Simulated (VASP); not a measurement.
Given:

```xyz
8
Lattice="3.7197 0.0000 0.0000 0.0000 3.6252 3.6434 0.0000 -3.6252 3.6434" Properties=species:S:1:pos:R:3 pbc="T T T"
Ir     1.8598    -1.7919     5.4248
Ir     1.8598     1.7919     5.4248
O      1.8598     0.0000     1.2666
O      1.8598     1.1895     3.6350
O      1.8598    -1.1895     3.6350
O      1.8598     0.0000     6.1505
O      0.0000    -1.7860     5.4448
O      0.0000     1.7860     5.4448
```

The numbers are results of PBEsol GGA, VASP's PBE PAW potentials (set 64) (plane waves; VASP), not measurements. Run with 520 eV cut-off, 9×7×7 Γ-centred mesh, tetrahedra with Blöchl corrections, potentials Ir O, without spin polarisation or spin–orbit coupling; magnetic order wasn't tried.

The cores are frozen, which limits the accuracy of field gradients.

### Question
Give the principal components of the electric field gradient (V/Å²) and the asymmetry η = |Vxx − Vyy|/|Vzz| at each nucleus, with the axes ordered as |Vzz| ≥ |Vxx| ≥ |Vyy|.

### Answer

```
atom    Vxx    Vyy    Vzz     η
----  -----  -----  -----  ----
Ir1    21.9    5.8  -27.7  0.58
Ir2    21.9    5.8  -27.7  0.58
O3    -73.7  -19.9   93.6  0.57
O4    -72.7  -29.1  101.8  0.43
O5    -72.7  -29.1  101.8  0.43
O6    -72.0  -39.8  111.8  0.29
O7    -51.5  -48.6  100.0  0.03
O8    -51.5  -48.6  100.0  0.03
```

The structure comes from a computed database's IrO3 entry (Amm2); how it stands against other phases isn't given here. It was relaxed first.
